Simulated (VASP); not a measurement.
# WSO in VASP: settings compared

Aim: see how the results for WSO move with the level of theory and the settings. Levels: PBE, HSE06. Tasks: single point.

All numbers are computed with VASP 6.6.1; they aren't measurements. Logs are shortened: lines on timing, memory, paths and dates and some standing lists are left out, and cuts for length are marked.

## (1) The cell of the first run

The cell holds a slab with vacuum, 3 atoms: a = 3.005 Å, b = 3.005 Å, c = 28.800 Å, α = 90.00°, β = 90.00°, γ = 120.00°.

## (2) Single point, PBE

Input file INCAR:

```
SYSTEM = WSO
PREC = Accurate
ENCUT = 520
EDIFF = 1E-7
ISMEAR = 0
SIGMA = 0.01
LREAL = .False.
LASPH = .True.
NELM = 80
ALGO = Normal
ISIF = 2
LWAVE = .False.
LCHARG = .False.
LDIPOL = .True.
IDIPOL = 3
DIPOL = 0.5 0.5 0.503
GGA = PE
NBANDS = 20
LUSENCCL = .False.
```

Input file KPOINTS:

```
Automatic mesh
0
Gamma
  9 9 1
  0 0 0
```

Input file POSCAR:

```
WSO
1.0
    3.0054232082      0.0000000000      0.0000000000
   -1.5027116041      2.6027728474      0.0000000000
    0.0000000000      0.0000000000     28.8000000000
W O S
1 1 1
Direct
    0.3333333333      0.6666666667      0.5081420806
    0.6666666667      0.3333333333      0.5486219072
    0.6666666667      0.3333333333      0.4513780928
```

Potentials or basis: VASP PAW PBE potentials, release 64 (W_sv, O, S).

On the command line:

```
$ cat potpaw_PBE.64/W_sv/POTCAR potpaw_PBE.64/O/POTCAR potpaw_PBE.64/S/POTCAR > POTCAR
$ mpirun -np 1 vasp_std > vasp.out
```

OUTCAR:

```text
SYSTEM = WSO
   PREC = Accurate
   ENCUT = 520
   EDIFF = 1E-7
   ISMEAR = 0
   LREAL = .False.
   LASPH = .True.
   NELM = 80
   ISIF = 2
   GGA = PE

 ion  position               nearest neighbor table
   1  0.333  0.667  0.508-   2 2.09   2 2.09   2 2.09   3 2.38   3 2.38   3 2.38
   2  0.667  0.333  0.549-   1 2.09   1 2.09   1 2.09
   3  0.667  0.333  0.451-   1 2.38   1 2.38   1 2.38

  LATTYP: Found a hexagonal cell.
 ALAT       =     3.0054232082
 C/A-ratio  =     9.5826770491

  Lattice vectors:

 A1 = (   3.0054232082,   0.0000000000,   0.0000000000)
 A2 = (  -1.5027116041,   2.6027728474,   0.0000000000)
 A3 = (   0.0000000000,   0.0000000000,  28.8000000000)

Analysis of symmetry for initial positions (statically):
=====================================================================
 Subroutine PRICEL returns:
 Original cell was already a primitive cell.

 Routine SETGRP: Setting up the symmetry group for a
 hexagonal supercell.

 Subroutine GETGRP returns: Found  6 space group operations
 (whereof  6 operations were pure point group operations)
 out of a pool of 24 trial point group operations.

The static configuration has the point symmetry C_3v.

Analysis of symmetry for dynamics (positions and initial velocities):
=====================================================================
 Subroutine PRICEL returns:
 Original cell was already a primitive cell.

 Routine SETGRP: Setting up the symmetry group for a
 hexagonal supercell.

 Subroutine GETGRP returns: Found  6 space group operations
 (whereof  6 operations were pure point group operations)
 out of a pool of 24 trial point group operations.

The dynamic configuration has the point symmetry C_3v.

 Subroutine INISYM returns: Found  6 space group operations
 (whereof  6 operations are pure point group operations),
 and found     1 'primitive' translations

----------------------------------------------------------------------------------------

                                     Primitive cell

  volume of cell :     225.2861

  direct lattice vectors                    reciprocal lattice vectors
     3.005423208  0.000000000  0.000000000     0.332731842  0.192102819 -0.000000000
    -1.502711604  2.602772847  0.000000000     0.000000000  0.384205637  0.000000000
     0.000000000  0.000000000 28.800000000     0.000000000 -0.000000000  0.034722222

[... 74 lines left out ...]
   EDIFFG = 0.1E-05   stopping-criterion for IOM
   NSW    =      0    number of steps for IOM
   IBRION =     -1    ionic relax: 0-MD 1-quasi-New 2-CG
   NFREE  =      0    steps in history (QN), initial steepest desc. (CG)
   ISIF   =      2    stress and relaxation
   ISYM   =      2    0-nonsym 1-usesym 2-fastsym
   POTIM  = 0.5000    time-step for ionic-motion
   TEBEG  =    0.0;   TEEND  =   0.0 temperature during run
   PSTRESS=    0.0 pullay stress
   NELECT =      26.0000    total number of electrons
   NUPDOWN=      -1.0000    fix difference up-down
   EMIN   =  10.00;   EMAX   =-10.00  energy-range for DOS
   EFERMI =   0.00;   METHOD = LEGACY
   ISMEAR =     0;   SIGMA  =   0.01  broadening in eV -4-tet -1-fermi 0-gaus
   EFERMI_NEDOS =   21; number of points for ismear=-14 and -15
   IALGO  =     38    algorithm
   IMIX   =      4    mixing-type and parameters
     AMIX     =   0.40;   BMIX     =  1.00
     AMIX_MAG =   1.60;   BMIX_MAG =  1.00
  volume/ion in A,a.u.               =      75.10       506.77
  Fermi-wavevector in a.u.,A,eV,Ry     =   0.797054  1.506214  8.643717  0.635295
  Thomas-Fermi vector in A             =   1.903697
   LORBIT       =      0    0 simple, 1 ext, 2 COOP (PROOUT), +10 PAW based schemes
   GGA     = PE    functional components
   LHFCALC =     F    Hartree Fock is set to
   AEXX    =    0.0000 exact exchange contribution
   IVDW    =     0    specifies the selected vdW correction
   LEPSILON=     F    determine dielectric tensor
   LRPA    =     F    only Hartree local field effects (RPA)
 non-spin polarized calculation
 Gauss-broadening in eV      SIGMA  =   0.01
  energy-cutoff  :      520.00
  volume of cell :      225.29
 maximum number of plane-waves:      6155
 NGX is ok and might be reduce to    24
   NGX = 11   NGY = 11   NGZ =107

 number of electron      26.0000002 magnetization

 dipolmoment           0.000000      0.000000      0.072758 electrons x Angstroem

 Free energy of the ion-electron system (eV)
  ---------------------------------------------------
  ext. energy  EPLUGINS =         0.00000000
  ---------------------------------------------------
  free energy    TOTEN  =       -25.84689538 eV

  energy without entropy =      -25.84689538  energy(sigma->0) =      -25.84689538

 E-fermi :  -3.0244     XC(G=0):  -2.5220

 val. band max:       -3.1534294576   @ k =   0.0000   0.0000   0.0000
 cond. band min:      -1.6059056827   @ k =   0.3333   0.3333   0.0000
 fundamental gap:      1.5475237750
 Fermi energy:        -3.0244496144

 k-point     1 :       0.0000    0.0000    0.0000
  band No.  band energies     occupation
      1     -78.0957      2.00000
      2     -42.3877      2.00000
      3     -42.0351      2.00000
      4     -42.0351      2.00000
      5     -22.6441      2.00000
      6     -18.2493      2.00000
[... 265 lines left out ...]
     19       6.3835      0.00000
     20       7.7082      0.00000

------------------------ aborting loop because EDIFF is reached ----------------------------------------

 vacuum level on the upper side and lower side of the slab       (xc-potential included)         0.816        -0.837

  FORCE on cell =-STRESS in cart. coord.  units (eV):
  Direction    XX          YY          ZZ          XY          YZ          ZX
  --------------------------------------------------------------------------------------
  -------------------------------------------------------------------------------------
  Total        0.1984483      0.1984483      0.1288403     -0.0000000      0.0000000      0.0000000
  in kB        1.4113141      1.4113141      0.9162794     -0.0000000      0.0000000      0.0000000
  external PRESSURE =       1.2463025 kB  Pullay stress =       0.0000000 kB

 VOLUME and BASIS-vectors are now :
 -----------------------------------------------------------------------------
  energy-cutoff  :      520.00
  volume of cell :      225.29
      direct lattice vectors                 reciprocal lattice vectors
     3.005423208  0.000000000  0.000000000     0.332731842  0.192102819 -0.000000000
    -1.502711604  2.602772847  0.000000000     0.000000000  0.384205637  0.000000000
     0.000000000  0.000000000 28.800000000     0.000000000 -0.000000000  0.034722222

 POSITION                                       TOTAL-FORCE (eV/Angst)
 -----------------------------------------------------------------------------------
     -0.00000      1.73518     14.63449        -0.000000      0.000000     -0.137050
      1.50271      0.86759     15.80031        -0.000000      0.000000      0.140007
      1.50271      0.86759     12.99969         0.000000     -0.000000     -0.002957
 -----------------------------------------------------------------------------------
    total drift:                               -0.000000      0.000000     -0.000054

  FREE ENERGIE OF THE ION-ELECTRON SYSTEM (eV)
  ---------------------------------------------------
  free  energy   TOTEN  =       -25.8468953826 eV

  energy  without entropy=      -25.8468953826  energy(sigma->0) =      -25.84689538

 vacuum level on the upper side and lower side of the slab         3.286         1.592
```

OSZICAR:

```text
N       E                     dE             d eps       ncg     rms          rms(c)
DAV:   1     0.199846983919E+03    0.19985E+03   -0.13281E+04   584   0.100E+03
DAV:   2    -0.987211895126E+01   -0.20972E+03   -0.20386E+03   656   0.248E+02
DAV:   3    -0.285940468902E+02   -0.18722E+02   -0.18610E+02   652   0.777E+01
[... 18 lines left out ...]
DAV:  22    -0.258468930052E+02   -0.34348E-05   -0.10569E-07   444   0.100E-03    0.196E-04
DAV:  23    -0.258468943852E+02   -0.13800E-05   -0.31537E-08   500   0.437E-04    0.198E-04
DAV:  24    -0.258468949529E+02   -0.56770E-06   -0.78173E-09   448   0.225E-04    0.115E-04
DAV:  25    -0.258468952872E+02   -0.33426E-06   -0.51226E-09   400   0.185E-04    0.778E-05
DAV:  26    -0.258468953826E+02   -0.95399E-07   -0.78543E-10   368   0.961E-05
   1 F= -.25846895E+02 E0= -.25846895E+02  d E =-.393169E-76
```

It took 55 s on 1 × NVIDIA H100 80GB with 1 thread of AMD EPYC 7R13 (Zen 3), shared host; peak memory 1.4 GiB.

What came out:

```
Free energy            : -25.8469 eV
Largest force          : 0.140 eV/Å
Band gap on the k mesh : 1.55 eV (least direct gap 2.34 eV)
```

Forces on the atoms (eV/Å):
```
W    0.000  0.000 -0.137
O    0.000  0.000  0.140
S    0.000  0.000 -0.003
```

Levels at points of the mesh, in eV from the valence-band top:
```csv
k point,band 11,band 12,band 13,band 14,band 15,band 16
"(0.00, 0.00, 0.00)",-2.23,-2.23,0.00,2.34,2.34,2.85
```

Caveat: spin-orbit coupling is left out, which moves the levels of the heavy elements.

## (3) Single point, HSE06

POSCAR is that of step 2.

Input file INCAR.step1:

```
SYSTEM = WSO
  PREC = Accurate
  ENCUT = 520
  EDIFF = 1E-5
  ISMEAR = 0
  SIGMA = 0.01
  LREAL = .False.
  LASPH = .True.
  NELM = 80
  ALGO = Normal
  ISIF = 2
  LWAVE = .True.
  LCHARG = .False.
  LDIPOL = .True.
  IDIPOL = 3
  DIPOL = 0.5 0.5 0.503
  GGA = PE
  NBANDS = 20
  LUSENCCL = .False.
```

Input file INCAR.step2:

```
SYSTEM = WSO
  PREC = Accurate
  ENCUT = 520
  EDIFF = 1E-6
  ISMEAR = 0
  SIGMA = 0.01
  LREAL = .False.
  LASPH = .True.
  NELM = 80
  ALGO = Normal
  ISIF = 2
  LWAVE = .False.
  LCHARG = .False.
  LDIPOL = .True.
  IDIPOL = 3
  DIPOL = 0.5 0.5 0.503
  GGA = PE
  LHFCALC = .True.
  HFSCREEN = 0.2079
  PRECFOCK = Normal
  ISTART = 1
  NBANDS = 20
  LUSENCCL = .False.
```

Input file KPOINTS:

```
regular mesh
0
Gamma
  6 6 1
  0 0 0
```

Potentials or basis: VASP PAW PBE potentials, release 64 (W_sv, O, S).

On the command line:

```
$ cat potpaw_PBE.64/W_sv/POTCAR potpaw_PBE.64/O/POTCAR potpaw_PBE.64/S/POTCAR > POTCAR
$ cp INCAR.step1 INCAR
$ mpirun -np 1 vasp_std > vasp.out
$ cp INCAR.step2 INCAR
$ mpirun -np 1 vasp_std > vasp.out
```

Wall time 11 min (1 × NVIDIA H100 80GB with 1 thread of AMD EPYC 7R13 (Zen 3), shared host); peak memory 1.4 GiB.

It converged, with:

```
Free energy            : -31.0608 eV
Largest force          : 0.663 eV/Å
Band gap on the k mesh : 2.13 eV (least direct gap 3.12 eV)
```

Forces on the atoms (eV/Å):
```
W    0.000  0.000 -0.090
O    0.000  0.000 -0.572
S    0.000  0.000  0.663
```

Levels at points of the mesh, in eV from the valence-band top:
```tsv
k point	band 10	band 11	band 12	band 13	band 14	band 15	band 16	band 17
(0.00, 0.00, 0.00)	-3.98	-2.46	-2.46	0.00	3.12	3.12	3.69	3.69
(0.50, 0.00, 0.00)	-5.79	-3.50	-2.65	-1.55	3.30	3.76	4.47	5.66
```

Caveat: the PAW data sets were made with another functional, which shifts forces and pressure a little; spin-orbit coupling is left out, which moves the levels of the heavy elements.
